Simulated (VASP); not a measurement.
Output of a VASP run:

### OUTCAR
```
 ion  position               nearest neighbor table
   1  0.000  0.000  0.000-   3 2.44   2 2.57   2 2.57   2 2.57   3 2.58   3 2.72
   2  0.333  0.667  0.235-   1 2.57   1 2.57   1 2.57
   3  0.612  0.279  0.765-   1 2.44   1 2.58   1 2.72
  LATTYP: Found a hexagonal cell.
 ALAT       =     3.6718923461
 C/A-ratio  =     1.6935634513
 Subroutine PRICEL returns:
 Original cell was already a primitive cell.
 Subroutine GETGRP returns: Found  1 space group operations
The static configuration has the point symmetry C_1 .
The dynamic configuration has the point symmetry C_1 .
 Subroutine INISYM returns: Found  1 space group operations
 Subroutine IBZKPT returns following result:
 Found     76 irreducible k-points:

 Following reciprocal coordinates:
            Coordinates               Weight
  0.000000  0.000000  0.000000      1.000000
  0.166667  0.000000  0.000000      2.000000
  0.000000  0.166667  0.000000      2.000000
 -0.166667  0.166667  0.000000      2.000000
  0.333333  0.000000  0.000000      2.000000
  0.000000  0.333333  0.000000      2.000000
 -0.333333  0.333333  0.000000      2.000000
  0.500000  0.000000  0.000000      1.000000
  0.000000  0.500000  0.000000      1.000000
  0.500000  0.500000  0.000000      1.000000
  0.166667  0.166667  0.000000      2.000000
 -0.166667  0.333333  0.000000      2.000000
 -0.333333  0.166667  0.000000      2.000000
  0.333333  0.166667  0.000000      2.000000
 -0.166667  0.500000  0.000000      2.000000
  0.500000  0.333333  0.000000      2.000000
 -0.333333  0.500000  0.000000      2.000000
  0.166667  0.333333  0.000000      2.000000
  0.500000 -0.166667  0.000000      2.000000
  0.333333  0.333333  0.000000      2.000000
  0.000000  0.000000  0.250000      2.000000
  0.166667  0.000000  0.250000      2.000000
  0.000000  0.166667  0.250000      2.000000
 -0.166667  0.166667  0.250000      2.000000
 -0.166667  0.000000  0.250000      2.000000
  0.000000 -0.166667  0.250000      2.000000
  0.166667 -0.166667  0.250000      2.000000
  0.333333  0.000000  0.250000      2.000000
  0.000000  0.333333  0.250000      2.000000
 -0.333333  0.333333  0.250000      2.000000
 -0.333333 -0.000000  0.250000      2.000000
 -0.000000 -0.333333  0.250000      2.000000
  0.333333 -0.333333  0.250000      2.000000
  0.500000  0.000000  0.250000      2.000000
  0.000000  0.500000  0.250000      2.000000
  0.500000  0.500000  0.250000      2.000000
  0.166667  0.166667  0.250000      2.000000
 -0.166667  0.333333  0.250000      2.000000
 -0.333333  0.166667  0.250000      2.000000
 -0.166667 -0.166667  0.250000      2.000000
   k-points           NKPTS =     76   k-points in BZ     NKDIM =     76   number of bands    NBANDS=     17
   number of dos      NEDOS =    301   number of ions     NIONS =      3
   total plane-waves  NPLWV =  37632
   dimension x,y,z NGX =    28 NGY =   28 NGZ =   48
   dimension x,y,z NGXF=    56 NGYF=   56 NGZF=   96
   ions per type =               1   2
   PREC   = accura    normal or accurate (medium, high low for compatibility)
   ISTART =      0    job   : 0-new  1-cont  2-samecut
   ICHARG =      2    charge: 1-file 2-atom 10-const
   ISPIN  =      1    spin polarized calculation?
   LNONCOLLINEAR =      F non collinear calculations
   LSORBIT =      F    spin-orbit coupling
   INIWAV =      1    electr: 0-lowe 1-rand  2-diag
   ENCUT  =  480.0 eV  35.28 Ry    5.94 a.u.   6.56  6.56 11.11*2*pi/ulx,y,z
   NELM   =    100;   NELMIN=  2; NELMDL= -5     # of ELM steps
   EDIFF  = 0.1E-06   stopping-criterion for ELM
   LREAL  =      F    real-space projection
   NLSPLINE    = F    spline interpolate recip. space projectors
   LMAXMIX     =    4 max onsite mixed and CHGCAR
   VOSKOWN=      0    Vosko Wilk Nusair interpolation
   EDIFFG = 0.1E-05   stopping-criterion for IOM
   NSW    =      0    number of steps for IOM
...
```

### OSZICAR
```
       N       E                     dE             d eps       ncg     rms          rms(c)
DAV:   1     0.167246084335E+03    0.16725E+03   -0.12471E+04  2602   0.171E+03
DAV:   2    -0.241902950679E+02   -0.19144E+03   -0.18750E+03  2774   0.400E+02
DAV:   3    -0.464833282452E+02   -0.22293E+02   -0.21587E+02  3267   0.127E+02
DAV:   4    -0.471939077886E+02   -0.71058E+00   -0.70985E+00  3299   0.242E+01
DAV:   5    -0.472133124671E+02   -0.19405E-01   -0.19402E-01  4145   0.394E+00    0.923E+00
DAV:   6    -0.440321801306E+02    0.31811E+01   -0.21333E+00  3318   0.241E+01    0.720E+00
DAV:   7    -0.409141213923E+02    0.31181E+01   -0.90117E-01  2981   0.701E+00    0.199E+00
DAV:   8    -0.421517354236E+02   -0.12376E+01   -0.11091E+00  2660   0.843E+00    0.146E+00
DAV:   9    -0.418463923903E+02    0.30534E+00   -0.17254E-01  2790   0.367E+00    0.735E-01
DAV:  10    -0.420271646639E+02   -0.18077E+00   -0.50136E-02  2725   0.213E+00    0.464E-01
DAV:  11    -0.421436430165E+02   -0.11648E+00   -0.76741E-02  2671   0.245E+00    0.721E-02
DAV:  12    -0.421434418329E+02    0.20118E-03   -0.77132E-03  3477   0.865E-01    0.180E-01
DAV:  13    -0.421460533127E+02   -0.26115E-02   -0.16319E-03  2949   0.446E-01    0.655E-02
DAV:  14    -0.421458197618E+02    0.23355E-03   -0.44475E-04  2777   0.206E-01    0.281E-02
DAV:  15    -0.421461777483E+02   -0.35799E-03   -0.43264E-04  2700   0.244E-01    0.629E-02
DAV:  16    -0.421462071926E+02   -0.29444E-04   -0.74782E-05  2881   0.959E-02    0.248E-02
DAV:  17    -0.421462291226E+02   -0.21930E-04   -0.10143E-05  3465   0.314E-02    0.996E-03
DAV:  18    -0.421462530509E+02   -0.23928E-04   -0.16815E-05  2870   0.392E-02    0.784E-03
DAV:  19    -0.421462527325E+02    0.31839E-06   -0.24524E-06  2888   0.165E-02    0.489E-03
DAV:  20    -0.421462537419E+02   -0.10094E-05   -0.84581E-07  2729   0.981E-03    0.230E-03
DAV:  21    -0.421462537908E+02   -0.48904E-07   -0.11068E-07  2409   0.322E-03
   1 F= -.42146254E+02 E0= -.42146254E+02  d E =-.655379E-15
```

**OUTCAR**
```
------------------------ aborting loop because EDIFF is reached ----------------------------------------
  FORCE on cell =-STRESS in cart. coord.  units (eV):
  Direction    XX          YY          ZZ          XY          YZ          ZX
  --------------------------------------------------------------------------------------
  Total        0.3023334      0.1890294      0.4831167     -0.0549226      0.1984700     -1.3265635
  in kB        6.6710592      4.1709785     10.6600864     -1.2118794      4.3792893    -29.2709443
  external PRESSURE =       7.1673747 kB  Pullay stress =       0.0000000 kB
  volume of cell :       72.61
      direct lattice vectors                 reciprocal lattice vectors
     1.835946051 -3.179952122  0.000000000     0.272339157 -0.157235072  0.000000000
     1.835946051  3.179952122  0.000000000     0.272339157  0.157235072  0.000000000
     0.000000000  0.000000000  6.218582675     0.000000000  0.000000000  0.160808347
 POSITION                                       TOTAL-FORCE (eV/Angst)
 -----------------------------------------------------------------------------------
      0.00000      0.00000      0.00000        -0.664577      0.217413      0.259473
      1.83595      1.05999      1.46141        -0.160020     -0.043335      0.014175
      1.63595     -1.05999      4.75718         0.824596     -0.174077     -0.273649
 -----------------------------------------------------------------------------------
    total drift:                               -0.000316     -0.000014      0.000171
  FREE ENERGIE OF THE ION-ELECTRON SYSTEM (eV)
  ---------------------------------------------------
  free  energy   TOTEN  =       -42.1462537908 eV

  energy  without entropy=      -42.1462537908  energy(sigma->0) =      -42.14625379
```
(Selected blocks of OUTCAR.)

POSCAR:
```
SnS2
1
    1.8359460514    -3.1799521219     0.0000000000
    1.8359460514     3.1799521219     0.0000000000
    0.0000000000     0.0000000000     6.2185826746
Sn S
1 2
Direct
  0.0000000000   0.0000000000   0.0000000000
  0.3333330000   0.6666670000   0.2350064284
  0.6121991686   0.2788651686   0.7649935716
```

### Question
Reconstruct the remaining input files.

### Answer
This is not unique; one that fits is the input of the run itself, r2SCAN meta-GGA, plane waves, VASP's PBE PAW potentials (set 64).

File KPOINTS:
```
K-points
0
Gamma
  6 6 4
```

INCAR:
```
SYSTEM = SnS2
PREC = Accurate
ENCUT = 480
EDIFF = 1E-7
NELM = 100
ALGO = Normal
LREAL = .FALSE.
LASPH = .TRUE.
ISMEAR = 0
SIGMA = 0.05
METAGGA = R2SCAN
LMIXTAU = .TRUE.
LMAXMIX = 4
LWAVE = .FALSE.
LCHARG = .FALSE.
ISIF = 2
```

POTCAR, in this order: Sn_d S (PBE.64 set). Program: vasp_std.

The compound is SnS2 in the 1T layered structure. This cell was strained or had an atom moved on purpose.
